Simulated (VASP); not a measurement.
These are LDA (Ceperley-Alder, Perdew-Zunger), VASP's LDA PAW potentials (set 64) (plane waves; VASP) values and carry that method's errors.

VASP ran on this input.

INCAR:
```
ALGO = Normal
EDIFF = 1E-6
EDIFFG = -0.02
ENCUT = 500
IBRION = 2
ISIF = 3
ISMEAR = 1
LASPH = T
LCHARG = F
LMAXMIX = 4
LREAL = F
LWAVE = F
NELM = 100
NSW = 40
PREC = Accurate
PSTRESS = 450
SIGMA = 0.1
SYSTEM = V3Si
```

**KPOINTS**
```
Automatic mesh
0
Gamma
7 7 7
0 0 0
```

**POSCAR**
```
V3Si
1
    4.4450513676     0.0000000000    -0.0000000000
    0.0000000000     4.4450513676     0.0000000000
    0.0000000000    -0.0000000000     4.4450513676
V Si
6 2
Direct
  0.2500000000   0.0000000000   0.5000000000
  0.5000000000   0.2500000000   0.0000000000
  0.5000000000   0.7500000000   0.0000000000
  0.7500000000   0.0000000000   0.5000000000
  0.0000000000   0.5000000000   0.7500000000
  0.0000000000   0.5000000000   0.2500000000
  0.5000000000   0.5000000000   0.5000000000
  0.0000000000   0.0000000000   0.0000000000
```

POTCAR, in this order: V_sv Si (LDA.64 set). Program: vasp_std.

Output of the run:

**OSZICAR**
```
       N       E                     dE             d eps       ncg     rms          rms(c)
DAV:   1     0.135578445672E+04    0.13558E+04   -0.48547E+04  2048   0.190E+03
DAV:   2     0.664072548010E+01   -0.13491E+04   -0.13273E+04  2040   0.654E+02
DAV:   3    -0.807890314296E+02   -0.87430E+02   -0.85175E+02  2577   0.179E+02
DAV:   4    -0.833323038307E+02   -0.25433E+01   -0.25195E+01  2520   0.295E+01
DAV:   5    -0.833774014931E+02   -0.45098E-01   -0.45006E-01  2480   0.381E+00    0.660E+01
DAV:   6    -0.751827077247E+02    0.81947E+01   -0.58476E+01  2322   0.480E+01    0.121E+01
DAV:   7    -0.749115568942E+02    0.27115E+00   -0.20819E+00  2400   0.994E+00    0.946E+00
DAV:   8    -0.748259468576E+02    0.85610E-01   -0.25350E-01  2383   0.194E+00    0.620E-01
DAV:   9    -0.748231539169E+02    0.27929E-02   -0.14529E-02  2565   0.524E-01    0.470E-01
DAV:  10    -0.748227224828E+02    0.43143E-03   -0.19066E-03  2418   0.323E-01    0.140E-01
DAV:  11    -0.748227170398E+02    0.54429E-05   -0.18822E-04  2501   0.706E-02    0.358E-02
DAV:  12    -0.748227157998E+02    0.12400E-05   -0.16999E-05  2037   0.204E-02    0.126E-02
DAV:  13    -0.748227157551E+02    0.44742E-07   -0.29580E-06  1853   0.128E-02
   1 F= -.50154810E+02 E0= -.50153095E+02  d E =-.501548E+02
       N       E                     dE             d eps       ncg     rms          rms(c)
DAV:   1    -0.973681144644E+02   -0.22545E+02   -0.65197E+02  2061   0.221E+02    0.824E+01
DAV:   2    -0.714087196978E+02    0.25959E+02   -0.12956E+02  2134   0.906E+01    0.110E+01
DAV:   3    -0.706065162481E+02    0.80220E+00   -0.35325E+00  2371   0.125E+01    0.933E+00
DAV:   4    -0.702452478449E+02    0.36127E+00   -0.23963E+00  2253   0.598E+00    0.177E+00
DAV:   5    -0.701851659179E+02    0.60082E-01   -0.19212E-01  2217   0.253E+00    0.147E+00
DAV:   6    -0.701776964770E+02    0.74694E-02   -0.18958E-02  2368   0.728E-01    0.641E-01
DAV:   7    -0.701704168444E+02    0.72796E-02   -0.48000E-02  2342   0.937E-01    0.183E-01
DAV:   8    -0.701704846942E+02   -0.67850E-04   -0.10261E-03  2361   0.199E-01    0.175E-01
DAV:   9    -0.701704621571E+02    0.22537E-04   -0.17591E-04  2312   0.507E-02    0.470E-02
DAV:  10    -0.701704651745E+02   -0.30175E-05   -0.11215E-05  1911   0.186E-02    0.451E-02
DAV:  11    -0.701704641723E+02    0.10022E-05   -0.71001E-06  1847   0.139E-02    0.529E-03
DAV:  12    -0.701704641568E+02    0.15531E-07   -0.19230E-07  1206   0.336E-03
   2 F= -.48990015E+02 E0= -.48990345E+02  d E =0.116479E+01
       N       E                     dE             d eps       ncg     rms          rms(c)
DAV:   1    -0.904270159751E+02   -0.20257E+02   -0.40674E+02  2095   0.189E+02    0.510E+01
DAV:   2    -0.749880365789E+02    0.15439E+02   -0.12378E+02  2125   0.740E+01    0.784E+00
DAV:   3    -0.742691157152E+02    0.71892E+00   -0.36155E+00  2177   0.103E+01    0.355E+00
DAV:   4    -0.740563293477E+02    0.21279E+00   -0.11266E+00  2236   0.353E+00    0.139E+00
DAV:   5    -0.740377243787E+02    0.18605E-01   -0.96605E-02  2501   0.194E+00    0.872E-01
DAV:   6    -0.740368462333E+02    0.87815E-03   -0.10106E-02  2486   0.732E-01    0.110E-01
DAV:   7    -0.740367175067E+02    0.12873E-03   -0.89951E-04  2398   0.120E-01    0.710E-02
DAV:   8    -0.740367101847E+02    0.73221E-05   -0.36224E-05  2225   0.352E-02    0.205E-02
DAV:   9    -0.740367077756E+02    0.24091E-05   -0.20863E-05  1948   0.233E-02    0.555E-03
DAV:  10    -0.740367077218E+02    0.53780E-07   -0.63346E-07  1310   0.507E-03
   3 F= -.50326134E+02 E0= -.50324291E+02  d E =-.171324E+00
       N       E                     dE             d eps       ncg     rms          rms(c)
DAV:   1    -0.740024190647E+02    0.34289E-01   -0.78809E-02  2081   0.252E+00    0.776E-01
DAV:   2    -0.739992985425E+02    0.31205E-02   -0.21415E-02  2121   0.102E+00    0.130E-01
DAV:   3    -0.739991887781E+02    0.10976E-03   -0.41746E-04  2306   0.122E-01    0.672E-02
DAV:   4    -0.739991462411E+02    0.42537E-04   -0.26759E-04  2183   0.550E-02    0.162E-02
DAV:   5    -0.739991413905E+02    0.48506E-05   -0.23464E-05  1827   0.254E-02    0.168E-02
DAV:   6    -0.739991411481E+02    0.24234E-06   -0.20324E-06  1448   0.111E-02
   4 F= -.50326443E+02 E0= -.50324596E+02  d E =-.171634E+00
```

File OUTCAR:
```
------------------------ aborting loop because EDIFF is reached ----------------------------------------
  FORCE on cell =-STRESS in cart. coord.  units (eV):
  Direction    XX          YY          ZZ          XY          YZ          ZX
  --------------------------------------------------------------------------------------
  Total       23.6117065     23.6117065     23.6117065      0.0000000     -0.0000000      0.0000000
  in kB      448.8406028    448.8406028    448.8406028      0.0000000     -0.0000000      0.0000000
  external PRESSURE =      -1.1593972 kB  Pullay stress =     450.0000000 kB
  volume of cell :       84.28
      direct lattice vectors                 reciprocal lattice vectors
     4.384451536 -0.000000000 -0.000000000     0.228078699 -0.000000000 -0.000000000
     0.000000000  4.384451536  0.000000000     0.000000000  0.228078699  0.000000000
     0.000000000 -0.000000000  4.384451536     0.000000000 -0.000000000  0.228078699
  FREE ENERGIE OF THE ION-ELECTRON SYSTEM (eV)
  ---------------------------------------------------
  free  energy   TOTEN  =       -73.9991411481 eV

  energy  without entropy=      -73.9935978468  energy(sigma->0) =      -73.99729338
  enthalpy is  TOTEN    =       -50.3264434003 eV   P V=       23.6726977478

 reached required accuracy - stopping structural energy minimisation
```
(Selected blocks of OUTCAR.)

File CONTCAR:
```
V3Si
   1.00000000000000
     4.3844515358057246   -0.0000000000000000   -0.0000000000000000
     0.0000000000000000    4.3844515358057246    0.0000000000000000
     0.0000000000000000   -0.0000000000000000    4.3844515358057246
  V               Si
     6     2
Direct
     0.2500000000000000    0.0000000000000000    0.5000000000000000
     0.5000000000000000    0.2500000000000000    1.0000000000000000
     0.5000000000000000    0.7500000000000000    0.0000000000000000
     0.7500000000000000    1.0000000000000000    0.5000000000000000
     1.0000000000000000    0.5000000000000000    0.7500000000000000
     1.0000000000000000    0.5000000000000000    0.2500000000000000
     0.5000000000000000    0.5000000000000000    0.5000000000000000
     0.0000000000000000    0.0000000000000000    0.0000000000000000
```

Energy and stress use the plane-wave basis of the starting cell.

The compound is V3Si in the A15 structure. This run relaxes it under an external pressure of 45 GPa. Symmetry was kept, so distortions that lower it aren't found. The run is not spin-polarised, so no magnetic state was tried.
